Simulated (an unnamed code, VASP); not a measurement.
# Cross-check of Te2Mo between VASP and the unnamed code

One calculation is typed for both programs; each brings its own data sets. How far apart do they land? The cell is taken from a series of runs on this material, whose earlier steps may have relaxed, scaled, displaced or heated it; both programs get it as it stands.

Main program and level: unnamed code; plane waves, with VASP 6.6.1 beside it; PBEsol.

**1. The structure**

The cell holds 3 atoms: 1 Mo and 2 Te. Its edges and angles: a = 3.395 Å, b = 3.421 Å, c = 30.424 Å, α = 90.0°, β = 90.0°, γ = 119.8°. Vacuum lies along c.

As a file:

```xyz
3
Lattice="3.3953 0.0000 0.0000 -1.6977 2.9701 0.0000 0.0000 0.0000 30.4240" Properties=species:S:1:pos:R:3
Mo    0.0000    0.0000   10.0000
Te    0.0000    1.9739   11.8724
Te    1.6977    0.9962    8.1276
```

**2. VASP: zone-centre phonons, PBEsol**

Second derivatives magnify differences that forces hide, and they need a tight electronic threshold.

Lines of VASP's logs that name or quote its potential files are left out.

INCAR

```
SYSTEM = Te2Mo
PREC = Accurate
ENCUT = 500
EDIFF = 1E-08
NELM = 120
ISMEAR = 1
SIGMA = 0.2
LREAL = .FALSE.
ALGO = Normal
GGA = PS
NBANDS = 19
LASPH = .TRUE.
LORBIT = 11
LWAVE = .FALSE.
LCHARG = .FALSE.
ISIF = 2
IBRION = 8
GGA_COMPAT = .FALSE.
NELMDL = -8
KPAR = 2
```

POSCAR

```
Te2Mo
1.0
    3.3953067988      0.0000000000      0.0000000000
   -1.6976533994      2.9701231731      0.0000000000
    0.0000000000      0.0000000000     30.4240000000
Mo Te
1 2
Direct
    0.0000000000      0.0000000000      0.3286878780
    0.3322898604      0.6645797208      0.3902319000
    0.6677101396      0.3354202792      0.2671438560
```

KPOINTS

```
Automatic mesh
0
Gamma
15 15 1
0 0 0
```

Potentials, in the order of the species: Mo_sv and Te (PBE family, release 64).

Command:

```sh
mpirun -np 2 vasp_std
```

Numbers of over 12 decimals in the logs are rounded to 6 here.

Output:

```text
[banner, memory and clock lines left out]
running    2 mpi-ranks, on    1 nodes
 distrk:  each k-point on    1 cores,    2 groups
 distr:  one band on    1 cores,    1 groups

 POSCAR found type information on POSCAR MoTe
 POSCAR found :  2 types and       3 ions
|                                                                             |
|               ----> ADVICE to this user running VASP <----                  |
|                                                                             |
|     You enforced a specific xc type in the INCAR file but a different       |
|     [... a line on the potential file left out ...]
|     I HOPE YOU KNOW WHAT YOU ARE DOING!                                     |
|                                                                             |

 LDA part: xc-table for (Slater+PW92), standard interpolation
 POSCAR, INCAR and KPOINTS ok, starting setup
 FFT: planning ... GRIDC
 FFT: planning ... GRID_SOFT
 FFT: planning ... GRID
 WAVECAR not read
 entering main loop
       N       E                     dE             d eps       ncg     rms          rms(c)
DAV:   1     0.129616024987E+03    0.12962E+03   -0.12053E+04  3456   0.971E+02
DAV:   2    -0.924909138211E+01   -0.13887E+03   -0.13658E+03  3446   0.193E+02
DAV:   3    -0.196301151384E+02   -0.10381E+02   -0.10264E+02  3395   0.464E+01
DAV:   4    -0.198512722318E+02   -0.22116E+00   -0.22062E+00  3627   0.690E+00
DAV:   5    -0.198537289831E+02   -0.24568E-02   -0.24561E-02  3426   0.803E-01
DAV:   6    -0.198537926014E+02   -0.63618E-04   -0.63617E-04  3719   0.102E-01
DAV:   7    -0.198537935507E+02   -0.94928E-06   -0.94892E-06  3381   0.120E-02
DAV:   8    -0.198537935793E+02   -0.28598E-07   -0.28424E-07  3714   0.160E-03    0.166E+01
DAV:   9    -0.193648244804E+02    0.48897E+00   -0.37921E+00  2558   0.115E+01    0.617E+00
DAV:  10    -0.194075988909E+02   -0.42774E-01   -0.47831E+00  2607   0.966E+00    0.443E+00
DAV:  11    -0.191090993930E+02    0.29850E+00   -0.16951E+00  2532   0.627E+00    0.152E+00
DAV:  12    -0.191143386961E+02   -0.52393E-02   -0.97541E-02  2932   0.165E+00    0.954E-01
DAV:  13    -0.191063796231E+02    0.79591E-02   -0.51553E-02  2647   0.132E+00    0.196E-01
DAV:  14    -0.191062950555E+02    0.84568E-04   -0.15678E-03  2864   0.241E-01    0.122E-01
[...]
DAV:  25    -0.191070580415E+02   -0.27614E-05   -0.47167E-08  2622   0.539E-04    0.870E-04
DAV:  26    -0.191070595327E+02   -0.14913E-05   -0.16165E-08  2370   0.538E-04    0.426E-04
DAV:  27    -0.191070604070E+02   -0.87431E-06   -0.14579E-08  2554   0.575E-04    0.468E-04
DAV:  28    -0.191070605834E+02   -0.17632E-06    0.16319E-09  2156   0.149E-04    0.183E-04
DAV:  29    -0.191070606735E+02   -0.90183E-07    0.17165E-09  2011   0.135E-04    0.513E-05
DAV:  30    -0.191070606981E+02   -0.24599E-07    0.25960E-09  1904   0.553E-05    0.336E-05
DAV:  31    -0.191070607100E+02   -0.11870E-07    0.26940E-09  1772   0.247E-05    0.105E-05
DAV:  32    -0.191070607114E+02   -0.14097E-08    0.27650E-09  1645   0.116E-05
   1 F= -.19107061E+02 E0= -.19108761E+02  d E =0.510184E-02
 Linear response reoptimize wavefunctions to high precision
DAV:   1    -0.191070607124E+02   -0.93223E-09    0.27649E-09  1785   0.774E-06
DAV:   2    -0.191070607123E+02    0.25466E-10    0.27632E-09  1546   0.272E-06
DAV:   3    -0.191070607123E+02   -0.72760E-11    0.27725E-09  1447   0.141E-06
 Linear response DOF=           6
 Linear response progress:
  Degree of freedom:   1/  6
       N       E                     dE             d eps       ncg     rms          rms(c)
RMM:   1    -0.775828267850E+00   -0.77583E+00    0.42066E+00  2609   0.212E+01
RMM:   2    -0.574737590911E+00    0.20109E+00   -0.30849E-01  3690   0.377E+00    0.114E-01
RMM:   3    -0.575342111896E+00   -0.60452E-03   -0.54993E-03  4790   0.501E-01    0.582E-02
RMM:   4    -0.574696507719E+00    0.64560E-03   -0.47041E-04  5351   0.137E-01    0.238E-02
RMM:   5    -0.574511247486E+00    0.18526E-03   -0.75824E-05  5490   0.452E-02    0.465E-03
RMM:   6    -0.574555623443E+00   -0.44376E-04   -0.15050E-05  5207   0.161E-02    0.239E-03
RMM:   7    -0.574566510602E+00   -0.10887E-04   -0.13278E-06  5328   0.709E-03    0.129E-03
RMM:   8    -0.574584498076E+00   -0.17987E-04   -0.11210E-06  4980   0.387E-03    0.648E-04
RMM:   9    -0.574586982535E+00   -0.24845E-05   -0.64941E-07  5248   0.180E-03    0.756E-05
RMM:  10    -0.574587111188E+00   -0.12865E-06   -0.74837E-07  5881   0.927E-04    0.837E-05
RMM:  11    -0.574587964111E+00   -0.85292E-06   -0.53899E-07  5444   0.530E-04    0.348E-05
RMM:  12    -0.574588588819E+00   -0.62471E-06   -0.11429E-07  5466   0.323E-04    0.149E-05
RMM:  13    -0.574589033410E+00   -0.44459E-06   -0.11193E-07  5545   0.194E-04    0.320E-06
RMM:  14    -0.574589174308E+00   -0.14090E-06   -0.41813E-08  5957   0.110E-04    0.304E-06
RMM:  15    -0.574589192601E+00   -0.18292E-07    0.12971E-09  5779   0.636E-05    0.221E-06
RMM:  16    -0.574589239468E+00   -0.46867E-07   -0.28426E-08  5530   0.410E-05    0.178E-06
RMM:  17    -0.574589317912E+00   -0.78444E-07    0.15005E-08  5360   0.299E-05    0.624E-07
RMM:  18    -0.574589315304E+00    0.26076E-08    0.41544E-09  5113   0.180E-05    0.481E-07
 first order change of Fermi-energy   0.55456E-03
[...]
RMM:  11    -0.576196361599E+00   -0.10992E-05   -0.28302E-07  5326   0.530E-04    0.343E-05
RMM:  12    -0.576196386695E+00   -0.25097E-07   -0.14478E-07  5786   0.295E-04    0.222E-05
RMM:  13    -0.576196726805E+00   -0.34011E-06   -0.34992E-08  5462   0.176E-04    0.105E-05
RMM:  14    -0.576196974023E+00   -0.24722E-06   -0.63892E-08  5593   0.109E-04    0.272E-06
RMM:  15    -0.576197026537E+00   -0.52513E-07   -0.69833E-09  5974   0.634E-05    0.283E-06
RMM:  16    -0.576197111686E+00   -0.85149E-07   -0.64172E-09  5454   0.419E-05    0.830E-07
RMM:  17    -0.576197154067E+00   -0.42382E-07    0.45280E-10  5735   0.270E-05    0.916E-07
RMM:  18    -0.576197137717E+00    0.16350E-07   -0.54202E-09  4321   0.173E-05    0.735E-07
RMM:  19    -0.576197174291E+00   -0.36574E-07    0.24711E-09  4997   0.137E-05    0.697E-07
RMM:  20    -0.576197167332E+00    0.69591E-08   -0.41772E-09  3383   0.913E-06    0.152E-07
 first order change of Fermi-energy   0.22861E-02
 force on displaced ion       1 direction 2 :   0.000  -8.413   0.103
 Linear response progress:
  Degree of freedom:   3/  6
       N       E                     dE             d eps       ncg     rms          rms(c)
RMM:   1    -0.924165953824E+00   -0.92417E+00    0.47652E+00  2501   0.218E+01
RMM:   2    -0.730136007752E+00    0.19403E+00   -0.32203E-01  3720   0.367E+00    0.142E-01
RMM:   3    -0.730173269368E+00   -0.37262E-04   -0.53980E-03  4649   0.499E-01    0.807E-02
RMM:   4    -0.729444432583E+00    0.72884E-03   -0.48265E-04  5319   0.141E-01    0.452E-02
RMM:   5    -0.729127692863E+00    0.31674E-03   -0.71099E-05  4914   0.483E-02    0.167E-02
RMM:   6    -0.729114637968E+00    0.13055E-04   -0.20997E-05  5459   0.186E-02    0.472E-03
RMM:   7    -0.729138720618E+00   -0.24083E-04   -0.58755E-06  4841   0.796E-03    0.382E-03
RMM:   8    -0.729141795263E+00   -0.30746E-05   -0.96605E-08  5480   0.289E-03    0.338E-03
RMM:   9    -0.729140526599E+00    0.12687E-05    0.82645E-07  5599   0.122E-03    0.405E-03
 first order change of Fermi-energy   0.11060E-02
 force on displaced ion       1 direction 3 :  -0.000   0.102 -16.011
 Linear response progress:
  Degree of freedom:   4/  6
       N       E                     dE             d eps       ncg     rms          rms(c)
RMM:   1    -0.387167567326E-01   -0.38717E-01   -0.15271E-02 10579   0.912E-01
RMM:   2    -0.353126039782E-01    0.34042E-02   -0.39202E-03  7309   0.297E-01    0.681E-02
RMM:   3    -0.353697170155E-01   -0.57113E-04   -0.27486E-04  7335   0.720E-02    0.384E-02
RMM:   4    -0.353745095379E-01   -0.47925E-05   -0.19987E-05  7576   0.224E-02    0.237E-02
RMM:   5    -0.353830476623E-01   -0.85381E-05   -0.63694E-06  7185   0.151E-02    0.257E-03
RMM:   6    -0.353773578934E-01    0.56898E-05   -0.46961E-07  7834   0.389E-03    0.828E-04
RMM:   7    -0.353747883860E-01    0.25695E-05   -0.14773E-08  7617   0.104E-03    0.586E-04
RMM:   8    -0.353743722948E-01    0.41609E-06   -0.26703E-08  7300   0.434E-04    0.444E-04
RMM:   9    -0.353741206276E-01    0.25167E-06    0.97661E-09  7480   0.212E-04    0.668E-05
RMM:  10    -0.353741152113E-01    0.54163E-08   -0.14990E-09  8294   0.636E-05    0.317E-05
 first order change of Fermi-energy  -0.43880E-03
 force on displaced ion       2 direction 1 :  -5.136   0.001   0.000
 Linear response progress:
  Degree of freedom:   5/  6
       N       E                     dE             d eps       ncg     rms          rms(c)
RMM:   1    -0.390889300228E-01   -0.39089E-01   -0.15123E-02  6020   0.915E-01
RMM:   2    -0.356247221061E-01    0.34642E-02   -0.39733E-03  4118   0.296E-01    0.686E-02
RMM:   3    -0.356807182453E-01   -0.55996E-04   -0.27584E-04  4138   0.723E-02    0.388E-02
RMM:   4    -0.356860750236E-01   -0.53568E-05   -0.19277E-05  4282   0.229E-02    0.240E-02
RMM:   5    -0.356960210683E-01   -0.99460E-05   -0.68073E-06  4031   0.159E-02    0.451E-03
RMM:   6    -0.356936474593E-01    0.23736E-05   -0.10802E-07  4021   0.593E-03    0.189E-03
RMM:   7    -0.356884554642E-01    0.51920E-05   -0.20497E-07  4315   0.235E-03    0.540E-04
RMM:   8    -0.356871315007E-01    0.13240E-05   -0.71425E-10  4523   0.579E-04    0.406E-04
RMM:   9    -0.356869418543E-01    0.18965E-06    0.34259E-09  4215   0.209E-04    0.103E-04
RMM:  10    -0.356868846123E-01    0.57242E-07   -0.48534E-09  4615   0.716E-05    0.353E-05
RMM:  11    -0.356868571084E-01    0.27504E-07   -0.20037E-09  4338   0.209E-05    0.794E-06
RMM:  12    -0.356868615511E-01   -0.44427E-08    0.33721E-10  4360   0.970E-06    0.188E-06
 first order change of Fermi-energy   0.96701E-02
 force on displaced ion       2 direction 2 :  -0.000  -5.064   0.055
 Linear response progress:
  Degree of freedom:   6/  6
       N       E                     dE             d eps       ncg     rms          rms(c)
RMM:   1    -0.945149583631E-01   -0.94515E-01    0.20754E-02  5993   0.113E+00
RMM:   2    -0.896464068502E-01    0.48686E-02   -0.64002E-03  4194   0.368E-01    0.197E-01
RMM:   3    -0.895960971041E-01    0.50310E-04   -0.10055E-03  3811   0.174E-01    0.181E-01
RMM:   4    -0.895365419860E-01    0.59555E-04   -0.21886E-04  3814   0.848E-02    0.111E-01
RMM:   5    -0.895880063246E-01   -0.51464E-04   -0.12556E-04  3816   0.637E-02    0.935E-02
RMM:   6    -0.895646681993E-01    0.23338E-04   -0.89426E-05  3794   0.571E-02    0.861E-03
RMM:   7    -0.895666629999E-01   -0.19948E-05   -0.84845E-06  4371   0.151E-02    0.820E-03
RMM:   8    -0.895647575748E-01    0.19054E-05   -0.66498E-07  4097   0.440E-03    0.299E-03
RMM:   9    -0.895657585597E-01   -0.10010E-05   -0.78053E-08  4223   0.135E-03    0.278E-03
RMM:  10    -0.895685523540E-01   -0.27938E-05   -0.34681E-08  3942   0.100E-03    0.350E-04
RMM:  11    -0.895693705637E-01   -0.81821E-06    0.35270E-09  4427   0.299E-04    0.235E-04
RMM:  12    -0.895711890113E-01   -0.18184E-05   -0.30244E-08  4244   0.401E-04    0.145E-04
RMM:  13    -0.895719043803E-01   -0.71537E-06    0.11474E-09  4242   0.177E-04    0.422E-04
RMM:  14    -0.895723946806E-01   -0.49030E-06   -0.41467E-09  4464   0.235E-04    0.276E-05
RMM:  15    -0.895725274615E-01   -0.13278E-06   -0.42526E-08  4462   0.104E-04    0.935E-05
RMM:  16    -0.895725112354E-01    0.16226E-07    0.47227E-09  4536   0.823E-05    0.960E-05
RMM:  17    -0.895725111426E-01    0.92754E-10   -0.33686E-08  4468   0.518E-05    0.631E-06
 first order change of Fermi-energy  -0.20839E+00
 force on displaced ion       2 direction 3 :  -0.000   0.053 -10.318
 Linear response finished
```

OUTCAR, selected parts (step 2):

```text
ion  position               nearest neighbor table
   1  0.000  0.000  0.329-   3 2.72   3 2.72   2 2.72   2 2.72   3 2.72   2 2.72
   2  0.332  0.665  0.390-   1 2.72   1 2.72   1 2.72
   3  0.668  0.335  0.267-   1 2.72   1 2.72   1 2.72

  LATTYP: Found a base centered orthorhombic cell.
 ALAT       =     3.3953067988
 B/A-ratio  =     1.7495462703
 C/A-ratio  =     8.9606040935

 Subroutine GETGRP returns: Found  4 space group operations
 (whereof  2 operations were pure point group operations)

The static configuration has the point symmetry C_1h.
 The point group associated with its full space group is C_2h.

 Found     64 irreducible k-points:

   k-points           NKPTS =     64   k-points in BZ     NKDIM =     64   number of bands    NBANDS=     19

   dimension x,y,z NGX =    28 NGY =   28 NGZ =  224
   dimension x,y,z NGXF=    56 NGYF=   56 NGZF=  448

   ENCUT  =  500.0 eV  36.75 Ry    6.06 a.u.   6.19  6.24 55.47*2*pi/ulx,y,z

   NELECT =      26.0000    total number of electrons

 k-points in reciprocal lattice and weights: Automatic mesh
   0.00000000  0.00000000  0.00000000       0.004
   0.06666667  0.00000000  0.00000000       0.018
   0.13333333  0.00000000  0.00000000       0.018
   0.20000000  0.00000000  0.00000000       0.018
   0.26666667  0.00000000  0.00000000       0.018
   0.33333333  0.00000000  0.00000000       0.018
   0.40000000  0.00000000  0.00000000       0.018
   0.46666667  0.00000000  0.00000000       0.018
   0.00000000  0.06666667  0.00000000       0.009
[...]
0.00000000  0.46666667  0.00000000       0.009
   0.06666667  0.46666667  0.00000000       0.009

 average (electrostatic) potential at core
       1 -82.8775       2 -95.7167       3 -95.7167

  Total        0.7088998      0.0351567      0.0932121      0.0000000     -0.0009358      0.0000000
  in kB        3.7019081      0.1835897      0.4867580      0.0000000     -0.0048870      0.0000000
  external PRESSURE =       1.4574186 kB  Pullay stress =       0.0000000 kB

  energy-cutoff  :      500.00
  volume of cell :      306.81
      direct lattice vectors                 reciprocal lattice vectors
     3.395306799  0.000000000  0.000000000     0.294524195  0.168343187  0.000000000
    -1.697653399  2.970123173  0.000000000     0.000000000  0.336686374  0.000000000
     0.000000000  0.000000000 30.424000000     0.000000000  0.000000000  0.032868788

 POSITION                                       TOTAL-FORCE (eV/Angst)
 -----------------------------------------------------------------------------------
      0.00000      0.00000     10.00000         0.000000      0.000000      0.000000
      0.00000      1.97388     11.87242         0.000000     -0.000086      0.027179
      1.69765      0.99624      8.12758        -0.000000      0.000086     -0.027179
 -----------------------------------------------------------------------------------
    total drift:                               -0.000000     -0.000000      0.000047

 Eigenvectors and eigenvalues of the dynamical matrix
 ----------------------------------------------------

   1 f  =    7.487743 THz    47.046876 2PiTHz  249.764215 cm-1    30.966802 meV
             X         Y         Z           dx          dy          dz
      0.000000  0.000000 10.000000     0.000000    0.011745   -0.852888
      0.000000  1.973884 11.872415    -0.000000   -0.005269    0.369046
      1.697653  0.996240  8.127585    -0.000000   -0.005269    0.369046

   2 f  =    5.489580 THz    34.492046 2PiTHz  183.112668 cm-1    22.703067 meV
             X         Y         Z           dx          dy          dz
      0.000000  0.000000 10.000000     0.852509    0.000000    0.000000
      0.000000  1.973884 11.872415    -0.369614   -0.000000    0.000000
      1.697653  0.996240  8.127585    -0.369614   -0.000000   -0.000000

   3 f  =    5.428442 THz    34.107904 2PiTHz  181.073321 cm-1    22.450220 meV
             X         Y         Z           dx          dy          dz
      0.000000  0.000000 10.000000    -0.000000    0.852661    0.011937
      0.000000  1.973884 11.872415     0.000000   -0.369307   -0.005047
      1.697653  0.996240  8.127585     0.000000   -0.369307   -0.005047

   4 f  =    4.924707 THz    30.942850 2PiTHz  164.270559 cm-1    20.366944 meV
             X         Y         Z           dx          dy          dz
      0.000000  0.000000 10.000000    -0.000000   -0.000000    0.000000
      0.000000  1.973884 11.872415     0.000000   -0.005324    0.707087
      1.697653  0.996240  8.127585    -0.000000    0.005324   -0.707087

   5 f  =    3.382167 THz    21.250779 2PiTHz  112.816934 cm-1    13.987511 meV
             X         Y         Z           dx          dy          dz
      0.000000  0.000000 10.000000     0.000000    0.000000   -0.000000
      0.000000  1.973884 11.872415    -0.707107    0.000000    0.000000
      1.697653  0.996240  8.127585     0.707107   -0.000000   -0.000000

   6 f  =    3.369862 THz    21.173470 2PiTHz  112.406513 cm-1    13.936625 meV
             X         Y         Z           dx          dy          dz
      0.000000  0.000000 10.000000    -0.000000   -0.000000   -0.000000
      0.000000  1.973884 11.872415    -0.000000   -0.707087   -0.005324
      1.697653  0.996240  8.127585     0.000000    0.707087    0.005324

   7 f/i=    0.000029 THz     0.000180 2PiTHz    0.000955 cm-1     0.000118 meV
             X         Y         Z           dx          dy          dz
      0.000000  0.000000 10.000000     0.522713    0.000000   -0.000000
      0.000000  1.973884 11.872415     0.602815    0.000000   -0.000000
      1.697653  0.996240  8.127585     0.602815    0.000000   -0.000000

   8 f/i=    0.002096 THz     0.013168 2PiTHz    0.069908 cm-1     0.008668 meV
             X         Y         Z           dx          dy          dz
      0.000000  0.000000 10.000000     0.000000   -0.498000    0.157750
      0.000000  1.973884 11.872415     0.000000   -0.574831    0.182002
      1.697653  0.996240  8.127585     0.000000   -0.574831    0.182002

   9 f/i=    0.006922 THz     0.043495 2PiTHz    0.230906 cm-1     0.028629 meV
             X         Y         Z           dx          dy          dz
      0.000000  0.000000 10.000000     0.000000    0.157569    0.497549
      0.000000  1.973884 11.872415     0.000000    0.182081    0.575026
      1.697653  0.996240  8.127585     0.000000    0.182081    0.575026

 ELASTIC MODULI CONTR FROM IONIC RELAXATION (kBar)
 Direction    XX          YY          ZZ          XY          YZ          ZX
 --------------------------------------------------------------------------------
 XX         -97.4465    -54.9160   -186.3189      0.0000     69.4703     -0.0000
 YY         -54.9160   -100.4633   -191.1468     -0.0000    -66.8024      0.0000
 ZZ        -186.3189   -191.1468   -463.0013      0.0000      1.5269     -0.0000
 XY           0.0000     -0.0000      0.0000    -22.5241     -0.0000     63.3150
 YZ          69.4703    -66.8024      1.5269     -0.0000   -211.0142      0.0000
 ZX          -0.0000      0.0000     -0.0000     63.3150      0.0000   -177.9779
 --------------------------------------------------------------------------------
```

(Part 1 of 2 ends here.)

[Lines on the potential files, build, host, timing and source positions are cut from VASP's logs without a mark.]

[Logs are printed without paths, hosts, clocks, repeated set-up lines and the standing remarks that a program may print on its own settings, such as how far it seeks lower states.]

[Hosts, paths, dates, database ids (printed as entryN), source tags and the programs' standing remarks are cut or masked in the printed files.]

[VASP runs that did not converge can be left out without a line of their own.]
